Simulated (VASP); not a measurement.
These are PBE GGA, VASP's PBE PAW potentials (set 64) (plane waves; VASP) values and carry that method's errors.

VASP ran on this input.

**KPOINTS**
```
Automatic mesh
0
G
 14 14 14
```

File POSCAR:
```
Au
1
    0.0000000000     2.0861290000     1.9915760000
    2.0550140000     0.0000000000     1.9915760000
    2.0550140000     2.0861290000     0.0000000000
Au
1
Direct
  0.0000000000   0.0000000000   0.0000000000
```

**INCAR**
```
SYSTEM=Au
PREC=Accurate; ENCUT=750; LREAL=.FALSE.
LASPH=.TRUE.
EDIFF=1E-6; NELM=100; ALGO=Normal
LMAXMIX=6
ISMEAR=1; SIGMA=0.1
GGA=PE
ISIF=2
LWAVE=.FALSE.; LCHARG=.FALSE.
```

POTCAR, in this order: Au (PBE.64 set). Program: vasp_std.

Output

OUTCAR:
```
 ion  position               nearest neighbor table
   1  0.000  0.000  0.000-
  LATTYP: Found a face centered orthorhombic cell.
 ALAT       =     3.9831520000
 B/A-ratio  =     1.0318531655
 C/A-ratio  =     1.0474764709
 Subroutine PRICEL returns:
 Original cell was already a primitive cell.
 Subroutine GETGRP returns: Found  8 space group operations
The static configuration has the point symmetry D_2h.
The dynamic configuration has the point symmetry D_2h.
 Subroutine INISYM returns: Found  8 space group operations
 Subroutine IBZKPT returns following result:
 Found    428 irreducible k-points:

 Following reciprocal coordinates:
            Coordinates               Weight
  0.000000  0.000000  0.000000      1.000000
  0.071429 -0.000000  0.000000      8.000000
  0.142857 -0.000000  0.000000      8.000000
  0.214286 -0.000000  0.000000      8.000000
  0.285714  0.000000  0.000000      8.000000
  0.357143 -0.000000 -0.000000      8.000000
  0.428571 -0.000000  0.000000      8.000000
  0.500000 -0.000000  0.000000      4.000000
  0.071429  0.071429  0.000000      2.000000
  0.142857  0.071429  0.000000      8.000000
  0.214286  0.071429 -0.000000      8.000000
  0.285714  0.071429  0.000000      8.000000
  0.357143  0.071429 -0.000000      8.000000
  0.428571  0.071429  0.000000      8.000000
  0.500000  0.071429  0.000000      8.000000
 -0.428571  0.071429 -0.000000      8.000000
 -0.357143  0.071429  0.000000      8.000000
 -0.285714  0.071429  0.000000      8.000000
 -0.214286  0.071429  0.000000      8.000000
 -0.142857  0.071429  0.000000      8.000000
 -0.071429  0.071429  0.000000      4.000000
  0.142857  0.142857  0.000000      2.000000
  0.214286  0.142857 -0.000000      8.000000
...
```

OSZICAR:
```
       N       E                     dE             d eps       ncg     rms          rms(c)
DAV:   1     0.591256791531E+02    0.59126E+02   -0.72338E+03  7760   0.148E+03
DAV:   2    -0.290039019699E+01   -0.62026E+02   -0.59287E+02  7928   0.241E+02
DAV:   3    -0.346088394266E+01   -0.56049E+00   -0.55999E+00  8982   0.245E+01
DAV:   4    -0.346246815533E+01   -0.15842E-02   -0.15842E-02  8614   0.134E+00
DAV:   5    -0.346247805050E+01   -0.98952E-05   -0.98963E-05  8503   0.101E-01    0.936E+00
DAV:   6    -0.321739261545E+01    0.24509E+00   -0.78020E-01  7853   0.871E+00    0.593E+00
DAV:   7    -0.319791408564E+01    0.19479E-01   -0.81382E-02  8272   0.278E+00    0.274E+00
DAV:   8    -0.319570332312E+01    0.22108E-02   -0.21343E-03  8128   0.490E-01    0.247E-01
DAV:   9    -0.319568997137E+01    0.13352E-04   -0.98590E-06  8449   0.360E-02    0.187E-02
DAV:  10    -0.319569572532E+01   -0.57540E-05   -0.27629E-06  8454   0.220E-02    0.246E-03
DAV:  11    -0.319569565703E+01    0.68288E-07   -0.44763E-08  4085   0.210E-03
   1 F= -.31956957E+01 E0= -.31957485E+01  d E =0.158515E-03
```

**OUTCAR**
```
------------------------ aborting loop because EDIFF is reached ----------------------------------------
  FORCE on cell =-STRESS in cart. coord.  units (eV):
  Direction    XX          YY          ZZ          XY          YZ          ZX
  --------------------------------------------------------------------------------------
  Total        0.8493383      0.8013208      0.9289392      0.0000000      0.0000000      0.0000000
  in kB       79.6908559     75.1855143     87.1595633      0.0000000      0.0000000      0.0000000
  external PRESSURE =      80.6786445 kB  Pullay stress =       0.0000000 kB
  volume of cell :       17.08
      direct lattice vectors                 reciprocal lattice vectors
     0.000000000  2.086129000  1.991576000    -0.243307345  0.239678371  0.251057454
     2.055014000  0.000000000  1.991576000     0.243307345 -0.239678371  0.251057454
     2.055014000  2.086129000  0.000000000     0.243307345  0.239678371 -0.251057454
 POSITION                                       TOTAL-FORCE (eV/Angst)
 -----------------------------------------------------------------------------------
      0.00000      0.00000      0.00000         0.000000      0.000000      0.000000
 -----------------------------------------------------------------------------------
    total drift:                               -0.000000     -0.000000      0.000000
  FREE ENERGIE OF THE ION-ELECTRON SYSTEM (eV)
  ---------------------------------------------------
  free  energy   TOTEN  =        -3.1956956570 eV

  energy  without entropy=       -3.1958541719  energy(sigma->0) =       -3.19574850
```
(Selected blocks of OUTCAR.)

The compound is Au in the fcc structure. The cell was not relaxed at this level and is strained from cubic to face-centred orthorhombic (Fmmm), with its one atom on a lattice point. The run is one of a series of settings (ENCUT = 750 against the base run), some of them coarse on purpose.
